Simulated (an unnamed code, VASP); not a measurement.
# Al in two plane-wave programs, part 2 of 2

One calculation is typed for both programs; each brings its own data sets. How far apart do they land? Of the first pair: The structure shown is the start of the unnamed-code relaxation below; VASP solves that cell, so the two are compared at the walk's first step.

VASP 6.6.1 and the unnamed code.

So far. Step 4 (Side by side): The forces differ by 1.6 meV/Å r.m.s., which is 7.1 % of the r.m.s. force of 0.023 eV/Å (both taken over all components). Where the cell holds vacuum, a pressure given here is an average over it and none of the material. Step 5 (unnamed code: relaxation, PBEsol): This is the run of step 2 again, met here at its other cell.

## (6) VASP: single point, PBEsol, relaxed atoms in a fixed cell, pair 2

Level of this step: PBEsol; plane waves and PAW (Al) (VASP).

The same cell, functional, mesh and smearing now go to VASP, with its own data sets.

The input, INCAR:

```
SYSTEM = Al
PREC = Accurate
ENCUT = 400
EDIFF = 1E-06
NELM = 120
ISMEAR = -1
SIGMA = 0.05
LREAL = .FALSE.
ALGO = Normal
GGA = PS
NBANDS = 15
LORBIT = 11
LWAVE = .FALSE.
LCHARG = .FALSE.
ISIF = 2
LASPH = .TRUE.
GGA_COMPAT = .FALSE.
KPAR = 2
```

The input, POSCAR:

```
Al
1.0
    2.8637824638      0.0000000000      0.0000000000
    0.0000000000      2.8637824638      0.0000000000
    0.0000000000      0.0000000000     24.1250000000
Al
6
Direct
    0.0000000000      0.0000000000      0.7113430140
    0.5000000000      0.5000000000      0.6271393157
    0.0000000000      0.0000000000      0.5419689120
    0.5000000000      0.5000000000      0.4580310880
    0.0000000000      0.0000000000      0.3728606843
    0.5000000000      0.5000000000      0.2886569860
```

The input, KPOINTS:

```
Automatic mesh
0
Gamma
10 10 1
0 0 0
```

The projector-augmented-wave data sets are Al (PBE family, release 64).

On the command line:

```
$ mpirun -np 2 vasp_std
```

Numbers of over 12 decimals in the logs are rounded to 6 here.

What it wrote:

```text
[banner, memory and clock lines left out]
running    2 mpi-ranks, on    1 nodes
[...]
[... a notice as in an earlier step ...]

 LDA part: xc-table for (Slater+PW92), standard interpolation
 POSCAR, INCAR and KPOINTS ok, starting setup
[...]
entering main loop
       N       E                     dE             d eps       ncg     rms          rms(c)
DAV:   1     0.338779764335E+02    0.33878E+02   -0.51261E+03   630   0.717E+02
DAV:   2    -0.219147714281E+02   -0.55793E+02   -0.51722E+02   834   0.120E+02
DAV:   3    -0.241069566357E+02   -0.21922E+01   -0.21603E+01   891   0.256E+01
DAV:   4    -0.241911420244E+02   -0.84185E-01   -0.84143E-01  1016   0.587E+00
[...]
DAV:  19    -0.234441761042E+02   -0.21122E-04   -0.27311E-06   591   0.385E-03    0.360E-04
DAV:  20    -0.234441784876E+02   -0.23835E-05   -0.11135E-07   535   0.129E-03    0.380E-04
DAV:  21    -0.234441786938E+02   -0.20617E-06   -0.92857E-09   428   0.538E-04
   1 F= -.23444179E+02 E0= -.23431876E+02  d E =-.246045E-01
```

OUTCAR, selected parts (step 6):

```text
  Total       -3.1952989     -3.1952989     -0.1146522      0.0000000      0.0000000      0.0000000
  in kB      -25.8746631    -25.8746631     -0.9284222      0.0000000      0.0000000      0.0000000
  external PRESSURE =     -17.5592495 kB  Pullay stress =       0.0000000 kB

 POSITION                                       TOTAL-FORCE (eV/Angst)
 -----------------------------------------------------------------------------------
      0.00000      0.00000     17.16115         0.000000      0.000000     -0.016349
      1.43189      1.43189     15.12974         0.000000      0.000000     -0.000467
      0.00000      0.00000     13.07500         0.000000      0.000000      0.038222
      1.43189      1.43189     11.05000        -0.000000      0.000000     -0.038222
      0.00000      0.00000      8.99526         0.000000      0.000000      0.000467
      1.43189      1.43189      6.96385         0.000000      0.000000      0.016349
 -----------------------------------------------------------------------------------
    total drift:                               -0.000000      0.000000     -0.000000

  FREE ENERGIE OF THE ION-ELECTRON SYSTEM (eV)
  ---------------------------------------------------
  free  energy   TOTEN  =       -23.4441786938 eV

  energy  without entropy=      -23.4195741749  energy(sigma->0) =      -23.43187643

[... 2 parts as in an earlier step ...]

[... 1 further part left out ...]
[key lines of the parts left out:]
E-fermi :   1.9084
```

## (7) Differences

The largest component of a force difference here is 4 meV/Å. Where the cell holds vacuum, a pressure given here is an average over it and none of the material.

## (8) VASP: single point, PBEsol, pair 3

With cell and atoms fixed, the geometry can't cause a difference; cores, projectors, grids and the points listed under the comparison can.

INCAR is that of step 6.

POSCAR is that of step 6.

The input, KPOINTS:

```
Automatic mesh
0
Gamma
14 14 1
0 0 0
```

On the command line:

```
$ mpirun -np 2 vasp_std
```

What it wrote:

```text
[... set-up lines as in an earlier step ...]
 entering main loop
       N       E                     dE             d eps       ncg     rms          rms(c)
DAV:   1     0.344061048980E+02    0.34406E+02   -0.51375E+03  1080   0.720E+02
DAV:   2    -0.219476795202E+02   -0.56354E+02   -0.52535E+02  1462   0.120E+02
DAV:   3    -0.241261468117E+02   -0.21785E+01   -0.21163E+01  1535   0.252E+01
DAV:   4    -0.242039298054E+02   -0.77783E-01   -0.77676E-01  1753   0.555E+00
[...]
DAV:  18    -0.234022438876E+02   -0.51923E-04   -0.45522E-06   975   0.574E-03    0.132E-03
DAV:  19    -0.234022611553E+02   -0.17268E-04   -0.24174E-06   975   0.392E-03    0.123E-03
DAV:  20    -0.234022621511E+02   -0.99579E-06   -0.51759E-08  1001   0.121E-03
   1 F= -.23402262E+02 E0= -.23389405E+02  d E =-.257137E-01
```

OUTCAR, selected parts (step 8):

```text
  Total       -2.9869441     -2.9869441     -0.8142737      0.0000000     -0.0000000      0.0000000
  in kB      -24.1874620    -24.1874620     -6.5937671      0.0000000     -0.0000000      0.0000000
  external PRESSURE =     -18.3228971 kB  Pullay stress =       0.0000000 kB

 POSITION                                       TOTAL-FORCE (eV/Angst)
 -----------------------------------------------------------------------------------
      0.00000      0.00000     17.16115         0.000000      0.000000     -0.009090
      1.43189      1.43189     15.12974         0.000000      0.000000     -0.123840
      0.00000      0.00000     13.07500        -0.000000      0.000000      0.029915
      1.43189      1.43189     11.05000         0.000000     -0.000000     -0.029915
      0.00000      0.00000      8.99526         0.000000      0.000000      0.123840
      1.43189      1.43189      6.96385         0.000000      0.000000      0.009090
 -----------------------------------------------------------------------------------
    total drift:                                0.000000     -0.000000     -0.000000

  FREE ENERGIE OF THE ION-ELECTRON SYSTEM (eV)
  ---------------------------------------------------
  free  energy   TOTEN  =       -23.4022621511 eV

  energy  without entropy=      -23.3765484579  energy(sigma->0) =      -23.38940530

[... 1 part as in an earlier step ...]

[... 2 further parts left out ...]
[key lines of the parts left out:]
E-fermi :   1.8871
```

## (9) the unnamed code: single point, PBEsol, pair 3

The same cell, functional, mesh and smearing now go to the unnamed code, which takes its cutoff from its data sets.

The cell is taken from a series of runs on this material, whose earlier steps may have relaxed, scaled, displaced or heated it; both programs get it as it stands.

The input, input.yaml:

```yaml
crystal:
  lattice:
    - [2.8637824638, 0.0, 0.0]
    - [0.0, 2.8637824638, 0.0]
    - [0.0, 0.0, 24.125]
  atoms:
    - { symbol: Al, position: [0.0, 0.0, 0.711343014] }
    - { symbol: Al, position: [0.5, 0.5, 0.6271393157] }
    - { symbol: Al, position: [0.0, 0.0, 0.541968912] }
    - { symbol: Al, position: [0.5, 0.5, 0.458031088] }
    - { symbol: Al, position: [0.0, 0.0, 0.3728606843] }
    - { symbol: Al, position: [0.5, 0.5, 0.288656986] }
kpoints:
  mp_grid: { grid: [14, 14, 1] }
scf:
  occupations: { method: fermi_dirac, width: 0.05 }
  n_extra_bands: 8
hamiltonian:
  xc: pbesol
  pseudopotentials: { kind: paw, paw: { folder: soft_1 }, xc_functional: pbe }
output:
  forces: true
  write_potential: true
  volumetric_format: []
  dos:
    projected: true
    de: 0.05
    e_range: [-30, 12]
    method: { smearing: { sigma: 0.15, scheme: gaussian } }
  eigenstates:
    kpoints:
      - [0.5, 0.5, 0.0]
      - [0.475, 0.475, 0.0]
      - [0.45, 0.45, 0.0]
      - [0.425, 0.425, 0.0]
      - [0.4, 0.4, 0.0]
      - [0.375, 0.375, 0.0]
      - [0.35, 0.35, 0.0]
      - [0.325, 0.325, 0.0]
      - [0.3, 0.3, 0.0]
      - [0.275, 0.275, 0.0]
      - [0.25, 0.25, 0.0]
      - [0.225, 0.225, 0.0]
      - [0.2, 0.2, 0.0]
      - [0.175, 0.175, 0.0]
      - [0.15, 0.15, 0.0]
      - [0.125, 0.125, 0.0]
      - [0.1, 0.1, 0.0]
      - [0.075, 0.075, 0.0]
      - [0.05, 0.05, 0.0]
      - [0.025, 0.025, 0.0]
      - [0.0, 0.0, 0.0]
      - [0.03571429, 0.0, 0.0]
      - [0.07142857, 0.0, 0.0]
      - [0.10714286, 0.0, 0.0]
      - [0.14285714, 0.0, 0.0]
      - [0.17857143, 0.0, 0.0]
      - [0.21428571, 0.0, 0.0]
      - [0.25, 0.0, 0.0]
      - [0.28571429, 0.0, 0.0]
      - [0.32142857, 0.0, 0.0]
      - [0.35714286, 0.0, 0.0]
      - [0.39285714, 0.0, 0.0]
      - [0.42857143, 0.0, 0.0]
      - [0.46428571, 0.0, 0.0]
      - [0.5, 0.0, 0.0]
      - [0.5, 0.03571429, 0.0]
      - [0.5, 0.07142857, 0.0]
      - [0.5, 0.10714286, 0.0]
      - [0.5, 0.14285714, 0.0]
      - [0.5, 0.17857143, 0.0]
      - [0.5, 0.21428571, 0.0]
      - [0.5, 0.25, 0.0]
      - [0.5, 0.28571429, 0.0]
      - [0.5, 0.32142857, 0.0]
      - [0.5, 0.35714286, 0.0]
      - [0.5, 0.39285714, 0.0]
      - [0.5, 0.42857143, 0.0]
      - [0.5, 0.46428571, 0.0]
    e_range: [-8.0, 4.0]
    unfold:
      supercell_matrix: [[1, 0, 0], [0, 1, 0], [0, 0, 1]]
      layers:
        axis: 3
        edges: [0.122854, 0.415446, 0.415546, 0.584454, 0.584554, 0.877146]
```

On the command line:

```
$ dft run input.yaml --threads 4 --pin off --max-ram 11264MiB --backend cpu --events-out ev --progress --plain --runs-dir out
```

What it wrote:

```text
[...]
Crystal: 6 atoms, lattice volume = 197.855 Å³
Basis set: ecut = 420 eV, 3877 PW (Γ), exchange–correlation on 40×40×324 points (8 copies of the dense FFT grid, shifted against one another)
Bands: 17, of which v1, the nominal top of the filled ones, is band 9 counted from 1 (8 counted from 0)
Symmetry: 16 space group operations
[...]
k-points: 36 of 196
[...]
max |Σ_I F_I| component: 1.73e-18 eV/Å
--- Band table (eV; the first three rows and the last of 36) ---
  k-point 0: bands = [... 5 lower, -1.8880, -0.3517, 2.3968, 4.4457, 5.8200, 6.1397, 7.3511, 7.6592, ... 4 higher]
  k-point 1: bands = [... 5 lower, -1.7990, -0.2665, 2.4814, 4.5286, 5.6473, 5.9123, 6.1768, 6.2941, ... 4 higher]
  k-point 2: bands = [... 5 lower, -1.5325, -0.0113, 2.7154, 3.7050, 4.2147, 4.8468, 5.2193, 6.1891, ... 4 higher]
  k-point 35: bands = [... 5 lower, 0.5134, 0.7646, 0.7646, 1.1307, 1.1307, 2.1530, 2.1530, 2.2217, ... 4 higher]
[key lines of the parts left out:]
SCF converged after 7 iterations
Free energy (F): -3146.142431 eV
Fermi energy:    1.848961 eV
```

Wall time 4.8 s (4 threads of Arm Neoverse V1, shared host); peak memory 0.48 GiB.

## (10) Comparison

Forces (eV/Å; atoms numbered as in POSCAR):

```
atom       unnamed x, y, z          VASP x, y, z
 Al1  0.000, 0.000, -0.014  0.000, 0.000, -0.009
 Al2  0.000, 0.000, -0.123  0.000, 0.000, -0.124
 Al3   0.000, 0.000, 0.030   0.000, 0.000, 0.030
 Al4  0.000, 0.000, -0.030  0.000, 0.000, -0.030
 Al5   0.000, 0.000, 0.123   0.000, 0.000, 0.124
 Al6   0.000, 0.000, 0.014   0.000, 0.000, 0.009
```

The forces differ by 1.6 meV/Å r.m.s., which is 3.9 % of the r.m.s. force of 0.043 eV/Å (both taken over all components). Where the cell holds vacuum, a pressure given here is an average over it and none of the material.

## (11) Summary of results

| Property | Result |
| --- | --- |
| r.m.s. force difference (single point, PBEsol, start cell, pair 1) | 1.6 meV/Å |
| r.m.s. force difference (single point, PBEsol, relaxed atoms in a fixed cell, pair 2) | 1.5 meV/Å |
| r.m.s. force difference (single point, PBEsol, pair 3) | 1.6 meV/Å |

What this shows: The r.m.s. force difference is 1.6 meV/Å (single point, PBEsol, pair 3), within the 12 meV/Å picked in this series as the mark of a large difference. Pairs 2 and 3 hold one cell, so they aren't independent. How closely two codes agree says nothing of how well the functional describes the real material.

[Lines on the potential files, build, host, timing and source positions are cut from VASP's logs without a mark.]

[Logs are printed without paths, hosts, clocks, repeated set-up lines and the standing remarks that a program may print on its own settings, such as how far it seeks lower states.]

[Hosts, paths, dates, database ids (printed as entryN), source tags and the programs' standing remarks are cut or masked in the printed files.]

[VASP runs that did not converge can be left out without a line of their own.]
